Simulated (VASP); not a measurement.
These are LDA (Ceperley-Alder, Perdew-Zunger) with spin-orbit coupling, VASP's LDA PAW potentials (set 64) (plane waves; VASP 6.6.1) values and carry that method's errors.

The input files of a VASP run:

### POSCAR
```
NaAg2
1
    0.0000000000     4.0259460000     4.0259460000
    4.0259460000     0.0000000000     4.0259460000
    4.0259460000     4.0259460000     0.0000000000
Na Ag
2 4
Direct
  0.2500000000   0.2500000000   0.2500000000
  0.0000000000   0.0000000000   0.0000000000
  0.6250000000   0.1250000000   0.6250000000
  0.6250000000   0.6250000000   0.6250000000
  0.1250000000   0.6250000000   0.6250000000
  0.6250000000   0.6250000000   0.1250000000
```

### KPOINTS
```
Automatic mesh
0
Gamma
7 7 7
0 0 0
```

### INCAR
```
SYSTEM = NaAg2
PREC = Accurate
ENCUT = 300
EDIFF = 1E-6
NELM = 100
ALGO = Normal
LREAL = .FALSE.
LASPH = .TRUE.
ISMEAR = -1
SIGMA = 0.136
LMAXMIX = 4
LWAVE = .FALSE.
LCHARG = .FALSE.
ISIF = 2
LSORBIT = .TRUE.
LNONCOLLINEAR = .TRUE.
MAGMOM = 0.0 0.0 0.0 0.0 0.0 0.0 0.0 0.0 0.0 0.0 0.0 0.0 0.0 0.0 0.0 0.0 0.0 0.0
GGA_COMPAT = .FALSE.
LORBIT = 11
```

POTCAR, in this order: Na_pv Ag (LDA.64 set). Program: vasp_ncl.

At this cut-off the stress carries a Pulay error, which pulls relaxed volumes low.

Problem. Estimate the energy per atom (σ→0), pressure, band gap (on the k-mesh).

Solution. 
```
Quantity                                                     Value
------------------------  ----------------------------------------
energy per atom (σ→0)                               -3.039 eV/atom
band gap (on the k-mesh)  none (metal, semimetal or under 0.01 eV)
pressure                                                 -6.32 GPa
```

**OSZICAR**
```
...
DAV:   6    -0.183544428496E+02    0.11131E+01   -0.55370E+00  2868   0.159E+01    0.532E+00
DAV:   7    -0.183098534511E+02    0.44589E-01   -0.11479E-01  2840   0.228E+00    0.288E+00
DAV:   8    -0.182846467624E+02    0.25207E-01   -0.23020E-02  2908   0.749E-01    0.587E-01
DAV:   9    -0.182843150218E+02    0.33174E-03   -0.72139E-04  3036   0.173E-01    0.128E-01
DAV:  10    -0.182841899614E+02    0.12506E-03   -0.13680E-04  2884   0.936E-02    0.455E-02
DAV:  11    -0.182841704853E+02    0.19476E-04   -0.71384E-05  2868   0.577E-02    0.126E-02
DAV:  12    -0.182841698236E+02    0.66168E-06   -0.53905E-06  2880   0.212E-02
   1 F= -.18284170E+02 E0= -.18234458E+02  d E =-.994238E-01  mag=     0.0000     0.0000     0.0000
```

The structure comes from a computed database's NaAg2 entry; how it stands against other phases isn't given here. The cell was not relaxed at this level. The run is one of a series of settings (GGA_COMPAT = .FALSE., LNONCOLLINEAR = .TRUE., LSORBIT = .TRUE., MAGMOM = 0.0 0.0 0.0 0.0 0.0 0.0 0.0 0.0 0.0 0.0 0.0 0.0 0.0 0.0 0.0 0.0 0.0 0.0, program vasp_ncl against the base run), some of them coarse on purpose.
